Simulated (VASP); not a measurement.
All values below come from PBE GGA, VASP's PBE PAW potentials (set 64) (plane waves; VASP 6.6.1).

Input for VASP

File KPOINTS:
```
kpoints
0
Gamma
3 4 1
```

**INCAR**
```
# general
SYSTEM =CdTe(110) slab
PREC   =Normal
ENCUT  =400
LREAL  =.FALSE.
LASPH  =.TRUE.

# electronic loop
EDIFF  =1E-6
NELM   =100
NELMIN =4
ALGO   =Normal
LMAXMIX=4

# smearing
ISMEAR =0
SIGMA  =0.05

# functional
GGA    =PE

# output
LWAVE  =.FALSE.
LCHARG =.FALSE.
LORBIT =11
LVHAR  =.TRUE.

# other
LDIPOL =.TRUE.
IDIPOL =3
DIPOL  =0.5 0.5 0.5
```

**POSCAR**
```
CdTe(110) slab
1
    6.6249462673     0.0000000000     0.0000000000
    0.0000000000     4.6845444898     0.0000000000
    0.0000000000     0.0000000000    34.0737017260
Cd Te
8 8
Direct
  0.9439077572   0.0000000000   0.7245363124
  0.5196311711   0.5000000000   0.6766283767
  0.0087695122   0.0000000000   0.6025028230
  0.5066129053   0.5000000000   0.5355285545
  0.0066129053   0.0000000000   0.4644714455
  0.5087695122   0.5000000000   0.3974971770
  0.0196311711   0.0000000000   0.3233716233
  0.4439077572   0.5000000000   0.2754636876
  0.2661575032   0.0000000000   0.6709760084
  0.7429894101   0.5000000000   0.7478084147
  0.2559229871   0.0000000000   0.5337358987
  0.7560087538   0.5000000000   0.6047378787
  0.2560087538   0.0000000000   0.3952621213
  0.7559229871   0.5000000000   0.4662641013
  0.2429894101   0.0000000000   0.2521915853
  0.7661575032   0.5000000000   0.3290239916
```

POTCAR, in this order: Cd Te (PBE.64 set). Program: vasp_std. Read from the step before: WAVECAR.

Output of the run:

OSZICAR:
```
       N       E                     dE             d eps       ncg     rms          rms(c)
DAV:   1    -0.376071150176E+02   -0.37607E+02   -0.12992E-05   932   0.302E-02    0.870E-03
DAV:   2    -0.376071135952E+02    0.14223E-05   -0.67414E-06   864   0.187E-02    0.649E-03
DAV:   3    -0.376071131488E+02    0.44642E-06   -0.10451E-06   764   0.452E-03    0.546E-03
DAV:   4    -0.376071129486E+02    0.20016E-06   -0.64488E-07   668   0.398E-03
   1 F= -.37607113E+02 E0= -.37607113E+02  d E =-.151760E-13
```

**OUTCAR**
```
------------------------ aborting loop because EDIFF is reached ----------------------------------------
  FORCE on cell =-STRESS in cart. coord.  units (eV):
  Direction    XX          YY          ZZ          XY          YZ          ZX
  --------------------------------------------------------------------------------------
  Total       -1.9949910     -2.1363735     -1.7861151      0.0000000      0.0000000      0.0000000
  in kB       -3.0226125     -3.2368212     -2.7061445      0.0000000      0.0000000      0.0000000
  external PRESSURE =      -2.9885261 kB  Pullay stress =       0.0000000 kB
  volume of cell :     1057.47
      direct lattice vectors                 reciprocal lattice vectors
     6.624946267  0.000000000  0.000000000     0.150944620  0.000000000  0.000000000
     0.000000000  4.684544490  0.000000000     0.000000000  0.213467927  0.000000000
     0.000000000  0.000000000 34.073701726     0.000000000  0.000000000  0.029348147
 POSITION                                       TOTAL-FORCE (eV/Angst)
 -----------------------------------------------------------------------------------
      6.25334      0.00000     24.68763        -0.006255      0.000000     -0.018429
      3.44253      2.34227     23.05523        -0.016452      0.000000     -0.009924
      0.05810      0.00000     20.52950        -0.002045      0.000000     -0.006099
      3.35628      2.34227     18.24744         0.019473      0.000000      0.018154
      0.04381      0.00000     15.82626         0.019473      0.000000     -0.018154
      3.37057      2.34227     13.54420        -0.002045      0.000000      0.006099
      0.13006      0.00000     11.01847        -0.016452      0.000000      0.009924
      2.94087      2.34227      9.38607        -0.006255      0.000000      0.018429
      1.76328      0.00000     22.86264        -0.008132      0.000000     -0.015063
      4.92226      2.34227     25.48060        -0.007014      0.000000     -0.004029
      1.69548      0.00000     18.18636         0.016581      0.000000     -0.012976
      5.00852      2.34227     20.60566         0.003845      0.000000     -0.004765
      1.69604      0.00000     13.46804         0.003845      0.000000      0.004765
      5.00795      2.34227     15.88734         0.016581      0.000000      0.012976
      1.60979      0.00000      8.59310        -0.007014      0.000000      0.004029
      5.07575      2.34227     11.21107        -0.008132      0.000000      0.015063
 -----------------------------------------------------------------------------------
    total drift:                               -0.016659      0.000000      0.000026
  FREE ENERGIE OF THE ION-ELECTRON SYSTEM (eV)
  ---------------------------------------------------
  free  energy   TOTEN  =       -37.6071129486 eV

  energy  without entropy=      -37.6071129486  energy(sigma->0) =      -37.60711295

 total charge

# of ion       s       p       d       tot
------------------------------------------
    1        0.500   0.252   9.525  10.277
    2        0.461   0.278   9.529  10.268
    3        0.460   0.279   9.530  10.269
    4        0.460   0.278   9.530  10.268
    5        0.460   0.278   9.530  10.268
    6        0.460   0.279   9.530  10.269
    7        0.461   0.278   9.529  10.268
    8        0.500   0.252   9.525  10.277
    9        1.354   2.031   0.018   3.402
   10        1.370   1.995   0.016   3.381
   11        1.353   2.031   0.017   3.402
   12        1.354   2.026   0.017   3.396
   13        1.354   2.026   0.017   3.396
   14        1.353   2.031   0.017   3.402
   15        1.370   1.995   0.016   3.381
   16        1.354   2.031   0.018   3.402
--------------------------------------------------
tot         14.623  18.339  76.362 109.324
```
(Selected blocks of OUTCAR.)

The cell is a thin slab with vacuum, built from CdTe (zinc blende): (110) face.
